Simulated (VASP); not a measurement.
# NbZnPd (NbZnPd in the AlB2 type) (P-6m2) in VASP: vibrations by perturbation theory with PBE

Aim: the vibrations by perturbation theory of NbZnPd (NbZnPd in the AlB2 type) with PBE.

Everything below comes from runs of VASP 6.6.1. Logs are shortened: lines on timing, memory, paths and dates and some standing lists are left out, and cuts for length are marked.

### 1 The cell of the first run

Symmetry: P-6m2, No. 187, hexagonal system. The conventional cell has a = 4.439 Å, b = 4.439 Å, c = 2.748 Å, α = 90.00°, β = 90.00°, γ = 120.00°. Nb (site symmetry -6m2) has 2 Nb at 2.75 Å and 6 Zn at 2.91 Å and 6 Pd at 2.91 Å within 3.6 Å. Within 3.4 Å of Zn (site symmetry -6m2) lie 3 Pd at 2.56 Å and 2 Zn at 2.75 Å and 6 Nb at 2.91 Å. Pd (site symmetry -6m2) has 3 Zn at 2.56 Å and 2 Pd at 2.75 Å and 6 Nb at 2.91 Å within 3.4 Å.

### 2 Vibrations by perturbation theory, PBE

File INCAR:

```
SYSTEM = NbZnPd
PREC = Accurate
ENCUT = 520
EDIFF = 1E-8
ISMEAR = 1
SIGMA = 0.2
LREAL = .False.
LASPH = .True.
NELM = 60
ALGO = Fast
ISIF = 2
LWAVE = .False.
LCHARG = .False.
GGA = PE
NBANDS = 24
IBRION = 8
NSW = 1
```

File KPOINTS:

```
regular mesh
0
Gamma
  4 4 6
  0 0 0
```

File POSCAR:

```
NbZnPd
1.0
    4.4393001595     -0.0000034207      0.0000000000
   -2.2196471173      3.8445484235      0.0000000000
    0.0000000000      0.0000000000      2.7476029933
Nb Zn Pd
1 1 1
Direct
    0.0000000000      0.0000000000      0.0000000000
    0.3333333333      0.6666666667      0.5000000000
    0.6666666667      0.3333333333      0.5000000000
```

Potentials or basis: VASP PAW PBE potentials, release 64 (Nb_sv, Zn, Pd).

Run with:

```console
cat potpaw_PBE.64/Nb_sv/POTCAR potpaw_PBE.64/Zn/POTCAR potpaw_PBE.64/Pd/POTCAR > POTCAR
mpirun -np 1 vasp_std > vasp.out
```

OUTCAR:

```text
SYSTEM = NbZnPd
   PREC = Accurate
   ENCUT = 520
   EDIFF = 1E-8
   ISMEAR = 1
   LREAL = .False.
   LASPH = .True.
   NELM = 60
   ISIF = 2
   GGA = PE
   IBRION = 8
   NSW = 1

 ion  position               nearest neighbor table
   1  0.000  0.000  0.000-   2 2.91   3 2.91   2 2.91   3 2.91   2 2.91   2 2.91   3 2.91   3 2.91
                             3 2.91   3 2.91   2 2.91   2 2.91
   2  0.333  0.667  0.500-   3 2.56   3 2.56   3 2.56   1 2.91   1 2.91   1 2.91   1 2.91   1 2.91
                             1 2.91
   3  0.667  0.333  0.500-   2 2.56   2 2.56   2 2.56   1 2.91   1 2.91   1 2.91   1 2.91   1 2.91
                             1 2.91

  LATTYP: Found a hexagonal cell.
 ALAT       =     4.4393001595
 C/A-ratio  =     0.6189270594

  Lattice vectors:

 A1 = (   4.4393001595,  -0.0000034207,   0.0000000000)
 A2 = (  -2.2196471173,   3.8445484235,   0.0000000000)
 A3 = (   0.0000000000,   0.0000000000,   2.7476029933)

Analysis of symmetry for initial positions (statically):
=====================================================================
 Subroutine PRICEL returns:
 Original cell was already a primitive cell.

 Routine SETGRP: Setting up the symmetry group for a
 hexagonal supercell.

 Subroutine GETGRP returns: Found 12 space group operations
 (whereof 12 operations were pure point group operations)
 out of a pool of 24 trial point group operations.

The static configuration has the point symmetry D_3h.

Analysis of symmetry for dynamics (positions and initial velocities):
=====================================================================
 Subroutine PRICEL returns:
 Original cell was already a primitive cell.

 Routine SETGRP: Setting up the symmetry group for a
 hexagonal supercell.

 Subroutine GETGRP returns: Found 12 space group operations
 (whereof 12 operations were pure point group operations)
 out of a pool of 24 trial point group operations.

The dynamic configuration has the point symmetry D_3h.

 Subroutine INISYM returns: Found 12 space group operations
 (whereof 12 operations are pure point group operations),
 and found     1 'primitive' translations

----------------------------------------------------------------------------------------

                                     Primitive cell

  volume of cell :      46.8936

  direct lattice vectors                    reciprocal lattice vectors
     4.439300160 -0.000003421  0.000000000     0.225260831  0.130054170  0.000000000
    -2.219647117  3.844548424  0.000000000     0.000000200  0.260108688  0.000000000
     0.000000000  0.000000000  2.747602993     0.000000000  0.000000000  0.363953600

  length of vectors
     4.439300160  4.439300159  2.747602993     0.260108688  0.260108688  0.363953600

  position of ions in fractional coordinates (direct lattice)
     0.000000000  0.000000000  0.000000000
     0.333333333  0.666666667  0.500000000
     0.666666667  0.333333333  0.500000000

  ion indices of the primitive-cell ions
   primitive index   ion index
                 1           1
                 2           2
                 3           3

----------------------------------------------------------------------------------------

 KPOINTS: regular mesh

Automatic generation of k-mesh.
 Grid dimensions read from file:
 generate k-points for:    4    4    6

 Generating k-lattice:

[... 87 lines left out ...]
  volume of cell :       46.89
 maximum number of plane-waves:      1289
 NGX is ok and might be reduce to    36
   NGX = 17   NGY = 17   NGZ = 11

--------------------------------------- Ionic step        1  -------------------------------------------

 number of electron      34.9999978 magnetization

 Free energy of the ion-electron system (eV)
  ---------------------------------------------------
  ext. energy  EPLUGINS =         0.00000000
  ---------------------------------------------------
  free energy    TOTEN  =       -17.46825654 eV

  energy without entropy =      -17.47611450  energy(sigma->0) =      -17.47087586

 E-fermi :   8.7705     XC(G=0): -12.5527

 val. band max:        8.6767058576   @ k =   0.5000   0.0000   0.0000
 cond. band min:       8.9478775854   @ k =   0.2500   0.2500   0.3333
 fundamental gap:      0.2711717278
 Fermi energy:         8.7704669786

 k-point     1 :       0.0000    0.0000    0.0000
  band No.  band energies     occupation
      1     -46.3431      2.00000
      2     -22.5016      2.00000
      3     -22.5016      2.00000
      4     -21.5047      2.00000
      5       0.2832      2.00000
      6       1.1384      2.00000
[... 421 lines left out ...]
     23      13.9358      0.00000
     24      15.6356      0.00000

------------------------ aborting loop because EDIFF is reached ----------------------------------------

  FORCE on cell =-STRESS in cart. coord.  units (eV):
  Direction    XX          YY          ZZ          XY          YZ          ZX
  --------------------------------------------------------------------------------------
  -------------------------------------------------------------------------------------
  Total        0.1613075      0.1613075     -0.6213491      0.0000000     -0.0000000      0.0000000
  in kB        5.5112670      5.5112670    -21.2291520      0.0000000     -0.0000000      0.0000000
  external PRESSURE =      -3.4022060 kB  Pullay stress =       0.0000000 kB

 VOLUME and BASIS-vectors are now :
 -----------------------------------------------------------------------------
  energy-cutoff  :      520.00
  volume of cell :       46.89
      direct lattice vectors                 reciprocal lattice vectors
     4.439300160 -0.000003421  0.000000000     0.225260831  0.130054170  0.000000000
    -2.219647117  3.844548424  0.000000000     0.000000200  0.260108688  0.000000000
     0.000000000  0.000000000  2.747602993     0.000000000  0.000000000  0.363953600

 POSITION                                       TOTAL-FORCE (eV/Angst)
 -----------------------------------------------------------------------------------
      0.00000      0.00000      0.00000        -0.000000      0.000000      0.000000
      0.00000      2.56303      1.37380        -0.000000     -0.000000      0.000000
      2.21965      1.28151      1.37380         0.000000      0.000000      0.000000
 -----------------------------------------------------------------------------------
    total drift:                               -0.000000      0.000000     -0.000000

  FREE ENERGIE OF THE ION-ELECTRON SYSTEM (eV)
  ---------------------------------------------------
  free  energy   TOTEN  =       -17.4682565377 eV

  energy  without entropy=      -17.4761145027  energy(sigma->0) =      -17.47087586

[... ionic steps 2 to 9 ...]

--------------------------------------- Ionic step       10  -------------------------------------------

------------------------ aborting loop because EDIFF is reached ----------------------------------------

[... ionic steps 11 to 11 ...]

--------------------------------------- Ionic step       12  -------------------------------------------

 Free energy of the ion-electron system (eV)
  ---------------------------------------------------
  ---------------------------------------------------
  free energy    TOTEN  =        -0.24289487 eV

  energy without entropy =       -0.24289488

------------------------ aborting loop because EDIFF is reached ----------------------------------------

 INTERNAL STRAIN TENSOR  FOR ION    3  DIRECTION 3   (eV/Angst):
 -----------------------------------------------------------------------------
    -0.00308 -0.00000  0.00000
     0.00000 -0.00308  0.00000
     0.00000 -0.00000  0.00548

 INTERNAL STRAIN TENSOR FOR ION    3 for displacements in x,y,z  (eV/Angst):
          X           Y           Z          XY          YZ          ZX
  --------------------------------------------------------------------------------
  x     0.00001    -0.00001     0.00000     3.82955     0.00000     0.00000
  y     3.82955    -3.82955    -0.00000    -0.00001     0.00000     0.00000
  z     0.00000     0.00000     0.00000     0.00000    -0.00000     0.00000

 SECOND DERIVATIVES (NOT SYMMETRIZED)
 ------------------------------------
               1X          1Y          1Z          2X          2Y          2Z          3X          3Y          3Z
  1X    -8.398765   -0.000000    0.000000    3.848503    0.000000    0.000000    4.550262    0.000000    0.000000
  1Y    -0.000000   -8.398765    0.000000    0.000000    3.848503    0.000000    0.000000    4.550262    0.000000
  1Z     0.000000    0.000000   -4.400033    0.000000   -0.000000    2.059175   -0.000000    0.000000    2.340859
  2X     3.808875    0.000000    0.000000   -9.234056   -0.000000    0.000000    5.425180    0.000000    0.000000
  2Y     0.000000    3.808875    0.000000   -0.000000   -9.234056    0.000000    0.000000    5.425180    0.000000
  2Z    -0.000000    0.000000    2.012678    0.000000    0.000000   -1.972015   -0.000000    0.000000   -0.040663
  3X     4.551154    0.000000    0.000000    5.439089    0.000000    0.000000   -9.990243   -0.000000    0.000000
  3Y     0.000000    4.551154    0.000000    0.000000    5.439089    0.000000   -0.000000   -9.990243    0.000000
  3Z     0.000000    0.000000    2.351276   -0.000000   -0.000000   -0.002095    0.000000   -0.000000   -2.349181

 Eigenvectors and eigenvalues of the dynamical matrix
 ----------------------------------------------------

   1 f  =    6.808494 THz    42.779028 2PiTHz  227.106904 cm-1    28.157655 meV
             X         Y         Z           dx          dy          dz
      0.000000  0.000000  0.000000     0.142642    0.137673   -0.000000
      0.000002  2.563031  1.373801    -0.613070   -0.591712   -0.000000
      2.219651  1.281514  1.373801     0.348598    0.336454    0.000000
[... 43 lines left out ...]
   9 f/i=    0.033004 THz     0.207369 2PiTHz    1.100888 cm-1     0.136493 meV
             X         Y         Z           dx          dy          dz
      0.000000  0.000000  0.000000     0.000000    0.000000    0.591810
      0.000002  2.563031  1.373801     0.000000    0.000000    0.507177
      2.219651  1.281514  1.373801     0.000000    0.000000    0.626524

--------------------------------------------------------------------------------------------------------

 ELASTIC MODULI CONTR FROM IONIC RELAXATION (kBar)
 Direction    XX          YY          ZZ          XY          YZ          ZX
 --------------------------------------------------------------------------------
 XX         -53.4123     53.4123      0.0000     -0.0000     -0.0000      0.0000
 YY          53.4123    -53.4123     -0.0000     -0.0000      0.0000     -0.0000
 ZZ           0.0000     -0.0000     -0.0000     -0.0000      0.0000     -0.0000
 XY          -0.0000     -0.0000     -0.0000    -53.4123     -0.0000      0.0000
 YZ          -0.0000      0.0000      0.0000     -0.0000     -0.0000      0.0000
 ZX           0.0000     -0.0000     -0.0000      0.0000      0.0000     -0.0000
 --------------------------------------------------------------------------------
```

Run time: 4.4 min. Hardware: 1 thread of Intel Xeon 6975P-C (Granite Rapids), shared host; peak memory 0.3 GiB.

Results:

```
Highest phonon frequency at Γ : 227 cm⁻¹
```

Phonon frequencies in cm⁻¹ (negative: imaginary):
| q point | frequencies |
| --- | --- |
| (0.000, 0.000, 0.000) | -1 0 0 84 142 192 192 227 227 |

Caveat: the k points lie up to 0.41 Å⁻¹ apart.
